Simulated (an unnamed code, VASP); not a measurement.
## Cross-check of Ga2PtSe5 (1T-PtSe2 under alpha-Ga2Se3 ferroelectric layer, AA') between VASP and the unnamed code

One calculation is typed for both programs; each brings its own data sets. How far apart do they land? Of the first pair: The structure shown is the start of the unnamed-code relaxation below; VASP solves that cell, so the two are compared at the walk's first step.

Program: the unnamed code. Level of theory: plane waves, with VASP 6.6.1 beside it; PBE with D3(BJ). Results are calculated unless marked as measured.

### 1. The structure

The cell holds 8 atoms: 5 Se, 1 Pt and 2 Ga. Its edges and angles: a = 3.795 Å, b = 3.795 Å, c = 54.838 Å, α = 90.0°, β = 90.0°, γ = 120.0°. Vacuum lies along c.

### 2. The unnamed code: relaxation, PBE with D3(BJ)

The unnamed code runs on its default PAW (the set named soft_2) files.

The two programs are compared at the cell with which this relaxation starts, whose forces are those of its first step.

Input file input.yaml:

```yaml
crystal:
  lattice:
    - [3.795, 0.0, 0.0]
    - [-1.8975, 3.2865664074, 0.0]
    - [0.0, 0.0, 54.8378662422]
  atoms:
    - { symbol: Se, position: [0.6666666667, 0.3333333333, 0.3911530749] }
    - { symbol: Pt, position: [0.0, 0.0, 0.4118296434] }
    - { symbol: Se, position: [0.3333333333, 0.6666666667, 0.4325062119] }
    - { symbol: Se, position: [0.3333333333, 0.6666666667, 0.4890364931] }
    - { symbol: Ga, position: [0.0, 0.0, 0.5116397802] }
    - { symbol: Se, position: [0.0, 0.0, 0.5557698707] }
    - { symbol: Ga, position: [0.6666666667, 0.3333333333, 0.5860524569] }
    - { symbol: Se, position: [0.3333333333, 0.6666666667, 0.6088469251] }
  periodic: [true, true, false]
kpoints:
  mp_grid: { grid: [12, 12, 1] }
hamiltonian:
  xc: pbe
  dispersion: d3bj
scf:
  occupations: { method: fermi_dirac, width: 0.05 }
  convergence: { dr2_threshold: 1.0e-09 }
relax:
  f_tol: 0.004
  max_steps: 90
  cell: {}
output:
  write_potential: true
  write_density: true
  volumetric_format: npy
```

Launch:

```sh
$ dft run input.yaml --threads 4 --pin off --max-ram 6144MiB --backend cpu --events-out ev --progress --plain --runs-dir out
```

Numbers of over 12 decimals in the logs are rounded to 6 here.

Output:

```text
Warning: relax.cell: scf.convergence.dr2_threshold = 1e-9 eV is looser than the 1.66226866698e-10 eV advised for a relaxation that steers and ends on the stress (1e-10 eV for each atom of the cell: 8, times the square of relax.cell.stress_2d_tol = 0.05 N/m over 21.9 Å (the atoms' height at the walk's start and 5 Å past either face), 2.279e-2 GPa, over a crystal's default 0.05). What an SCF threshold leaves in a stress goes as its square root, and in the free energy as the threshold itself, and one threshold admits the most on a small cell: [figures from the program's tests cut] Set scf.convergence.dr2_threshold to 1.66226866698e-10 eV or tighter. [rest of the remark cut]
Engine: dft, x86_64-unknown-linux-gnu
Pseudopotentials: kind: paw
Pseudopotential: Se, paw, valence charge 16, recommended cutoff 420 eV (normal), Se.paw
Pseudopotential: Pt, paw, valence charge 18, recommended cutoff 420 eV (normal), Pt.paw
Pseudopotential: Ga, paw, valence charge 13, recommended cutoff 420 eV (normal), Ga.paw
Functional definition: PBE
  parameter kappa = 0.804
  parameter beta = 0.066725
  exchange = pbe_x(kappa = kappa, mu = beta*pi^2/3)
  correlation = pbe_c(beta = beta)
Crystal: 8 atoms, lattice volume = 683.966 Å³
Basis set: ecut = 420 eV, 13395 PW (Γ), exchange–correlation on 54×54×750 points (8 copies of the dense FFT grid, shifted against one another)
Bands: 75, of which v1, the nominal top of the filled ones, is band 62 counted from 1 (61 counted from 0)
Symmetry: 6 space group operations
Space group: P3m1 (ITA 156), of the structure as read, at distance tolerance 8.8e-5 Å
k-points: 19 of 144 (time reversal used)
Non-local potential: Se, projectors of the file, l = 0: 2, l = 1: 2, l = 2: 3, l = 3: 1
Non-local potential: Pt, projectors of the file, l = 0: 3, l = 1: 2, l = 2: 2, l = 3: 1
Non-local potential: Ga, projectors of the file, l = 0: 2, l = 1: 2, l = 2: 3, l = 3: 1
PAW form: soft (Blöchl's): semilocal exchange-correlation on the pseudo side does not see the compensation charge
PAW one-centre angular grid: Se, 590 points (default); XC on 64 Gauss nodes
PAW one-centre angular grid: Pt, 590 points (default); XC on 64 Gauss nodes
PAW one-centre angular grid: Ga, 590 points (default); XC on 64 Gauss nodes
Initial density: superposition of atomic densities (neutral atoms: chi_scale 0, normalization atom), corrected by the library's trained network
Initial wavefunctions: pseudopotential atomic-orbital guess
Functional: x = pbe(κ = 0.804, μ = 0.219515), c = pbe(β = 0.066725)
SCF iter   1: F=—  HF=-47440.126188 eV  |F-HF|=—  |Δ(HF+E_count)|=         —  Δρ=1.68e-3  dr2=2.93e-1  ethr=1.77e-3  ⟨swp⟩=12.2  Hψ=7476  notcnv=0  defer=51
preconditioner: auto → Resta (q_TF=auto, 2.053 Å⁻¹)  ε∞=1.8  [insulator: Δε(μ)=0.894 eV  Ē_g=12.760 eV  σ=0.050 eV  W_gap=1.00  n_scr=112 (ndim 8)  ℏωp=11.5 eV  f_vac=0.721  D(μ)=0.00/eV (n_scr^D=0)  ε∞_Penn≈1.8  vacuum switching on, ρ_ref=1.2e-2 e/Å³]
SCF iter   2: F=—  HF=-47440.446450 eV  |F-HF|=—  |Δ(HF+E_count)|=   3.20e-1  Δρ=8.64e-3  dr2=3.32e1  ethr=2.36e-4  ⟨swp⟩=4.3  Hψ=2707  notcnv=0  defer=119  recentre
preconditioner: auto → LDOS  [metal: Δε(μ)=0.009 eV  Ē_g=12.594 eV  σ=0.050 eV  W_gap=0.04  n_scr=112 (ndim 8)  ℏωp=11.5 eV  f_vac=0.721  D(μ)=5.62/eV (n_scr^D=20)  β→1.0]
SCF iter   3: F=—  HF=-47440.107011 eV  |F-HF|=—  |Δ(HF+E_count)|=   3.39e-1  Δρ=1.34e-3  dr2=2.07e-1  ethr=2.36e-4  ⟨swp⟩=3.8  Hψ=2129  notcnv=0  defer=102
SCF iter   4: F=—  HF=-47440.096570 eV  |F-HF|=—  |Δ(HF+E_count)|=   1.04e-2  Δρ=9.18e-4  dr2=9.10e-2  ethr=1.67e-4  ⟨swp⟩=1.9  Hψ=1722  notcnv=0  defer=103
SCF iter   5: F=—  HF=-47440.090807 eV  |F-HF|=—  |Δ(HF+E_count)|=   5.76e-3  Δρ=3.69e-4  dr2=1.95e-2  ethr=7.34e-5  ⟨swp⟩=2.4  Hψ=1597  notcnv=0  defer=103
SCF iter   6: F=—  HF=-47440.090332 eV  |F-HF|=—  |Δ(HF+E_count)|=   4.76e-4  Δρ=2.19e-4  dr2=7.97e-3  ethr=1.58e-5  ⟨swp⟩=2.4  Hψ=1617  notcnv=0  defer=103
SCF iter   7: F=—  HF=-47440.090199 eV  |F-HF|=—  |Δ(HF+E_count)|=   1.33e-4  Δρ=1.49e-4  dr2=5.99e-3  ethr=6.43e-6  ⟨swp⟩=1.5  Hψ=1443  notcnv=0  defer=102
SCF iter   8: F=—  HF=-47440.089958 eV  |F-HF|=—  |Δ(HF+E_count)|=   2.42e-4  Δρ=1.01e-4  dr2=3.35e-3  ethr=4.83e-6  ⟨swp⟩=1.4  Hψ=1361  notcnv=0  defer=102
SCF iter   9: F=—  HF=-47440.089802 eV  |F-HF|=—  |Δ(HF+E_count)|=   1.56e-4  Δρ=7.05e-5  dr2=1.70e-3  ethr=2.70e-6  ⟨swp⟩=1.5  Hψ=1510  notcnv=0  defer=104
[...]
basis re-selected at this cell: Δ(F+E_penalty+E_count) = +7.405e-4 eV, ΔP = +0.001 N/m vs the last step (what re-selecting the basis moved, of the pressure what is left beyond the Pulay correction that the steps carried, after the strain that the cell walked since its last selection, with what the two solves' SCF thresholds leave and, on support functions, any second-order correction that the steps lacked; it is no m [...]
WARN: The output density's exchange-correlation potential varies sharply where the density is thin. Do not read a vacuum level from v_tot or v_xc, or from such a field of the output density. On a cell that repeats whose density bears no net charge and no dipole along the vacuum's axis use v_es (v_loc + v_h of the components); under efield.dipole_correction with no amplitude use v_es + v_field, which holds any externa [...]
SCF converged after 6 iterations
Free energy (F): -47440.506559 eV
Harris-Foulkes:  -47440.506559 eV  (|F-HF|=9.24e-10)
Internal energy: -47440.506278 eV  (E = F + TS)
E sigma→0 (E₀):  -47440.506418 eV
Entropy (-TS):   -0.000282 eV (-0.035 meV/atom)
Fermi energy:    -5.113524 eV
--- Per-component energies (eV) ---
  E_band       = -4121.385874
  E_kinetic    = 1460.158352
  E_local      = -992802.024730  (includes V_loc(G=0)·N_el)
  E_nonlocal   = -1925.003748
  E_hartree    = 495039.782893
  E_xc         = -919.552361
  E_vxc        = -907.897597  (∫ρ·V_xc dr)
  E_paw        = -22993.693466  (= ΣΔE_a)
  E_vpaw       = -26.192040  (= ΣTr[D̂ρ^β])
  E_aug_tail   = -0.003018  (compensation charges beyond the density's cutoff)
  E_ewald      = 474702.242852
  E_disp       = -2.413052  (pairwise vdW)
  E_smearing   = -0.000282  (= −TS)
  E_closure    = 0.000000  (closes the sum)
  Σ components = -47440.506559   (vs F -47440.506559, Δ=0.00e0)
--- Forces (eV/Å), atoms counted from 1 ---
  atom   1  Se     0.00000000     0.00000000    -0.00053680
  atom   2  Pt     0.00000000    -0.00000000    -0.00027724
  atom   3  Se     0.00000000    -0.00000000    -0.00041606
  atom   4  Se    -0.00000000     0.00000000    -0.00006556
  atom   5  Ga     0.00000000    -0.00000000     0.00067697
  atom   6  Se     0.00000000     0.00000000     0.00017594
  atom   7  Ga     0.00000000    -0.00000000     0.00008516
  atom   8  Se     0.00000000    -0.00000000     0.00036225
  max |Σ_I F_I| component: 4.66e-6 eV/Å
--- 2D stress c σ (N/m, compression-positive) ---
        0.000266      -0.000000       0.000000
        0.000000       0.000266       0.000000
        0.000000       0.000000       0.000000
  P = ½ c Tr σ = 0.0003 N/m
--- Band table (eV; the first three rows and the last of 19) ---
  k-point 0: bands = [... 58 lower, -5.7346, -5.7346, -5.5951, -5.5951, -4.2437, -3.2996, -3.2996, -3.2557, ... 9 higher]
  k-point 1: bands = [... 58 lower, -6.2527, -6.0434, -5.8364, -5.4432, -3.8186, -3.7698, -3.4100, -2.8446, ... 9 higher]
  k-point 2: bands = [... 58 lower, -6.4099, -6.3625, -6.1976, -5.4098, -4.5888, -3.6082, -3.3624, -2.5831, ... 9 higher]
  k-point 18: bands = [... 58 lower, -7.5602, -7.2080, -7.1370, -6.0515, -4.4623, -4.4163, -3.5485, -3.0318, ... 9 higher]
  the weakly bound empty levels are not read free of the cell's end (no_gap_told)
--- Relaxed structure (8 steps of the walk, 7 accepted, 1 SCFs on fresh bases) ---
  F+E_penalty+E_count = -47440.50655915 eV   max|allowed force component| = 6.764e-4 eV/Å   (the final SCF, on the basis selected at the relaxed cell)
  cell:  # Å, volume = 669.4731 Å³
    - [3.754577, -1.4959635100925228e-18, 0]
    - [-1.877288, 3.251559, 0]
    - [0, 0, 54.8378662422]
  atoms:
    - { symbol: Se, position: [0.666667, 0.333333, 0.381490] }
    - { symbol: Pt, position: [-3.63359807080533e-17, -2.2551405187698492e-17, 0.405160] }
    - { symbol: Se, position: [0.333333, 0.666667, 0.428766] }
    - { symbol: Se, position: [0.333333, 0.666667, 0.495304] }
    - { symbol: Ga, position: [-5.0436343181710534e-18, -2.2551405187698492e-17, 0.516674] }
    - { symbol: Se, position: [-8.928534793140125e-18, -2.2551405187698492e-17, 0.559351] }
    - { symbol: Ga, position: [0.666667, 0.333333, 0.588497] }
    - { symbol: Se, position: [0.333333, 0.666667, 0.611591] }
```

Run time: 11 min. Hardware: 4 threads of Intel Xeon at 2.50GHz (Skylake/Cascade Lake), shared host; peak memory 1.9 GiB.

### 3. VASP: single point, PBE with D3(BJ), start cell, pair 1

The same cell, functional, mesh and smearing now go to VASP, with its own data sets.

Lines of VASP's logs that name or quote its potential files are left out.

Input file INCAR:

```
SYSTEM = Ga2PtSe5
PREC = Accurate
ENCUT = 400
EDIFF = 1E-06
NELM = 120
ISMEAR = -1
SIGMA = 0.05
LREAL = .FALSE.
ALGO = Normal
GGA = PE
IVDW = 12
NBANDS = 41
LASPH = .TRUE.
LORBIT = 11
LWAVE = .FALSE.
LCHARG = .FALSE.
ISIF = 2
LDIPOL = .TRUE.
IDIPOL = 3
DIPOL = 0.5 0.5 0.498
LVHAR = .TRUE.
GGA_COMPAT = .FALSE.
EFERMI = MIDGAP
NELMDL = -8
KPAR = 2
```

Input file POSCAR:

```
Ga2PtSe5
1.0
    3.7950000000      0.0000000000      0.0000000000
   -1.8975000000      3.2865660000      0.0000000000
    0.0000000000      0.0000000000     54.8378660000
Se Pt Ga
5 1 2
Direct
    0.6666666667      0.3333333333      0.3911530766
    0.3333333333      0.6666666667      0.4325062175
    0.3333333333      0.6666666667      0.4890364990
    0.0000000000      0.0000000000      0.5557698762
    0.3333333333      0.6666666667      0.6088469234
    0.0000000000      0.0000000000      0.4118296471
    0.0000000000      0.0000000000      0.5116397855
    0.6666666667      0.3333333333      0.5860524551
```

Input file KPOINTS:

```
Automatic mesh
0
Gamma
12 12 1
0 0 0
```

PAW data sets: Se, Pt and Ga_d (PBE family, release 64).

Launch:

```sh
$ mpirun -np 2 vasp_std
```

Output:

```text
[banner, memory and clock lines left out]
running    2 mpi-ranks, on    1 nodes
 distrk:  each k-point on    1 cores,    2 groups
 distr:  one band on    1 cores,    1 groups

 POSCAR found type information on POSCAR SePtGa
 POSCAR found :  3 types and       8 ions
 LDA part: xc-table for (Slater+PW92), standard interpolation
|                                                                             |
|           W    W    AA    RRRRR   N    N  II  N    N   GGGG   !!!           |
|           W    W   A  A   R    R  NN   N  II  NN   N  G    G  !!!           |
|           W    W  A    A  R    R  N N  N  II  N N  N  G       !!!           |
|           W WW W  AAAAAA  RRRRR   N  N N  II  N  N N  G  GGG   !            |
|           WW  WW  A    A  R   R   N   NN  II  N   NN  G    G                |
|           W    W  A    A  R    R  N    N  II  N    N   GGGG   !!!           |
|                                                                             |
|     One of the lattice vectors is very long (>50 A), but AMIN is rather     |
|     large. This can spoil convergence since charge sloshing might occur     |
|     along the long lattice vector. If problems with convergence are         |
|     observed, try to decrease AMIN to a smaller value (e.g. 0.01).          |
|     Note: This warning only applies if the self-consistency cycle is        |
|     used.                                                                   |
|                                                                             |

 POSCAR, INCAR and KPOINTS ok, starting setup
 FFT: planning ... GRIDC
 FFT: planning ... GRID_SOFT
 FFT: planning ... GRID
 WAVECAR not read
 entering main loop
       N       E                     dE             d eps       ncg     rms          rms(c)
DAV:   1     0.472986444021E+03    0.47299E+03   -0.22582E+04  1838   0.108E+03
DAV:   2     0.309151236316E+02   -0.44207E+03   -0.42836E+03  2266   0.251E+02
DAV:   3    -0.309487142551E+02   -0.61864E+02   -0.60671E+02  1936   0.100E+02
DAV:   4    -0.339684646510E+02   -0.30198E+01   -0.29965E+01  2250   0.265E+01
DAV:   5    -0.340233685054E+02   -0.54904E-01   -0.54764E-01  1937   0.318E+00
DAV:   6    -0.340263868080E+02   -0.30183E-02   -0.30179E-02  2483   0.757E-01
DAV:   7    -0.340264237352E+02   -0.36927E-04   -0.36924E-04  2108   0.755E-02
DAV:   8    -0.340264249019E+02   -0.11668E-05   -0.11666E-05  1978   0.133E-02    0.151E+01
DAV:   9    -0.327984733398E+02    0.12280E+01   -0.59332E+00  1920   0.275E+01    0.923E+00
DAV:  10    -0.327084323397E+02    0.90041E-01   -0.25607E+00  1905   0.128E+01    0.373E+00
DAV:  11    -0.326000805454E+02    0.10835E+00   -0.54216E-01  1931   0.708E+00    0.945E-01
DAV:  12    -0.325998401729E+02    0.24037E-03   -0.14617E-01  1831   0.224E+00    0.347E-01
DAV:  13    -0.325981224925E+02    0.17177E-02   -0.22016E-02  2012   0.102E+00    0.192E-01
DAV:  14    -0.325982013491E+02   -0.78857E-04   -0.58257E-03  1847   0.430E-01    0.103E-01
[...]
DAV:  22    -0.325987072892E+02   -0.52111E-04   -0.22438E-06  1340   0.470E-03    0.163E-03
DAV:  23    -0.325987335652E+02   -0.26276E-04   -0.71796E-07  1313   0.252E-03    0.138E-03
DAV:  24    -0.325987480400E+02   -0.14475E-04   -0.52285E-07  1263   0.190E-03    0.816E-04
DAV:  25    -0.325987553079E+02   -0.72679E-05   -0.10146E-07  1175   0.131E-03    0.390E-04
DAV:  26    -0.325987589528E+02   -0.36448E-05   -0.39316E-08  1104   0.867E-04    0.262E-04
DAV:  27    -0.325987607174E+02   -0.17646E-05   -0.16811E-08  1053   0.604E-04    0.122E-04
DAV:  28    -0.325987625279E+02   -0.18106E-05   -0.21339E-08  1113   0.506E-04    0.910E-05
DAV:  29    -0.325987629792E+02   -0.45127E-06   -0.96412E-09  1053   0.336E-04
   1 F= -.35054502E+02 E0= -.35054303E+02  d E =-.397639E-03
```

Parts of OUTCAR (step 3):

```text
ion  position               nearest neighbor table
   1  0.667  0.333  0.391-   6 2.47   6 2.47   6 2.47
   2  0.333  0.667  0.433-   6 2.47   6 2.47   6 2.47
   3  0.333  0.667  0.489-   7 2.52   7 2.52   7 2.52
   4  0.000  0.000  0.556-   7 2.42   8 2.75   8 2.75   8 2.75
   5  0.333  0.667  0.609-   8 2.52   8 2.52   8 2.52
   6  0.000  0.000  0.412-   2 2.47   1 2.47   2 2.47   2 2.47   1 2.47   1 2.47
   7  0.000  0.000  0.512-   4 2.42   3 2.52   3 2.52   3 2.52
   8  0.667  0.333  0.586-   5 2.52   5 2.52   5 2.52   4 2.75   4 2.75   4 2.75

  LATTYP: Found a hexagonal cell.
 ALAT       =     3.7950000000
 C/A-ratio  =    14.4500305665

 Subroutine GETGRP returns: Found  6 space group operations
 (whereof  6 operations were pure point group operations)

The static configuration has the point symmetry C_3v.

 Found     19 irreducible k-points:

   k-points           NKPTS =     19   k-points in BZ     NKDIM =     19   number of bands    NBANDS=     41

   dimension x,y,z NGX =    28 NGY =   28 NGZ =  360
   dimension x,y,z NGXF=    56 NGYF=   56 NGZF=  720

   ENCUT  =  400.0 eV  29.40 Ry    5.42 a.u.   6.19  6.19 89.43*2*pi/ulx,y,z

   NELECT =      66.0000    total number of electrons

 k-points in reciprocal lattice and weights: Automatic mesh
   0.00000000  0.00000000  0.00000000       0.007
   0.08333333  0.00000000  0.00000000       0.042
   0.16666667  0.00000000  0.00000000       0.042
   0.25000000  0.00000000  0.00000000       0.042
   0.33333333  0.00000000  0.00000000       0.042
   0.41666667 -0.00000000  0.00000000       0.042
   0.50000000  0.00000000  0.00000000       0.021
   0.08333333  0.08333333  0.00000000       0.042
   0.16666667  0.08333333  0.00000000       0.083
[...]
0.33333333  0.25000000  0.00000000       0.083
   0.33333333  0.33333333  0.00000000       0.014

 dipolmoment           0.000000      0.000000      0.062154 electrons x Angstroem

 average (electrostatic) potential at core
       1 -61.8119       2 -61.9068       3 -61.4888       4 -60.4260       5 -60.4081
       6 -77.9328       7 -73.5914       8 -72.9496

 E-fermi :  -2.5040

 k-point     1 :       0.0000    0.0000    0.0000
  band No.  band energies     occupation
    ...
     29      -3.6235      2.00000
     30      -3.2668      2.00000
     31      -3.2668      2.00000
     32      -2.8739      1.99877
     33      -2.8739      1.99877
     34      -1.7015      0.00000
     35      -0.8968      0.00000
     36      -0.5178      0.00000
     37      -0.5178      0.00000
     38       0.8875      0.00000
    ...

 k-point     2 :       0.0833    0.0000    0.0000
  band No.  band energies     occupation
    ...
     29      -3.8727      2.00000
     30      -3.4920      2.00000
     31      -3.4603      2.00000
     32      -3.1391      1.99999
     33      -2.8009      1.99474
     34      -1.3530      0.00000
     35      -0.9919      0.00000
     36      -0.6444      0.00000
     37      -0.4698      0.00000
     38       1.2120      0.00000
    ...

 k-point     3 :       0.1667    0.0000    0.0000
  band No.  band energies     occupation
    ...
     29      -3.8973      2.00000
     30      -3.8637      2.00000
     31      -3.7347      2.00000
     32      -3.2278      2.00000
     33      -2.7886      1.99327
     34      -1.8930      0.00001
     35      -0.9360      0.00000
     36      -0.8493      0.00000
     37      -0.1267      0.00000
     38       0.8100      0.00000
    ...

 Edisp (eV)   -2.45574

  Total       1.74779     1.74779     2.33845     0.00000     0.00000     0.00000
  in kB       4.09415     4.09415     5.47777     0.00000     0.00000     0.00000
  external pressure =        4.56 kB  Pullay stress =        0.00 kB

  energy-cutoff  :      400.00
  volume of cell :      683.97
      direct lattice vectors                 reciprocal lattice vectors
     3.795000000  0.000000000  0.000000000     0.263504611  0.152134477  0.000000000
    -1.897500000  3.286566000  0.000000000     0.000000000  0.304268954  0.000000000
     0.000000000  0.000000000 54.837866000     0.000000000  0.000000000  0.018235575

 POSITION                                       TOTAL-FORCE (eV/Angst)
 -----------------------------------------------------------------------------------
      1.89750      1.09552     21.45000         0.000000     -0.000000     -1.716441
     -0.00000      2.19104     23.71772         0.000000     -0.000000      1.198552
     -0.00000      2.19104     26.81772        -0.000000     -0.000000      0.883541
      0.00000      0.00000     30.47723         0.000000     -0.000000     -0.234188
     -0.00000      2.19104     33.38787         0.000000     -0.000000     -0.070704
      0.00000      0.00000     22.58386         0.000000     -0.000000      0.034575
      0.00000      0.00000     28.05723         0.000000     -0.000000      0.251884
      1.89750      1.09552     32.13787        -0.000000      0.000000     -0.347218
 -----------------------------------------------------------------------------------
    total drift:                               -0.000003     -0.000002      0.000110

  FREE ENERGIE OF THE ION-ELECTRON SYSTEM (eV)
  ---------------------------------------------------
  free  energy   TOTEN  =       -35.0545020150 eV

  energy  without entropy=      -35.0541043765  energy(sigma->0) =      -35.05430320

 vacuum level on the upper side and lower side of the slab         3.015         2.113

 total charge
# of ion       s       p       d       tot
------------------------------------------
    1        1.477   2.277   0.072   3.826
    2        1.489   2.270   0.075   3.834
    3        1.483   2.317   0.029   3.829
    4        1.471   2.334   0.026   3.831
    5        1.475   2.326   0.027   3.827
    6        0.704   0.774   8.065   9.543
    7        0.875   0.665  10.005  11.545
    8        0.813   0.632  10.024  11.469
--------------------------------------------------
tot          9.786  13.595  28.323  51.705

[... 3 further parts left out ...]
```

(Part 1 of 2 ends here.)

[Lines on the potential files, build, host, timing and source positions are cut from VASP's logs without a mark.]

[Logs are printed without paths, hosts, clocks, repeated set-up lines and the standing remarks that a program may print on its own settings, such as how far it seeks lower states.]

[Hosts, paths, dates, database ids (printed as entryN), source tags and the programs' standing remarks are cut or masked in the printed files.]

[VASP runs that did not converge can be left out without a line of their own.]
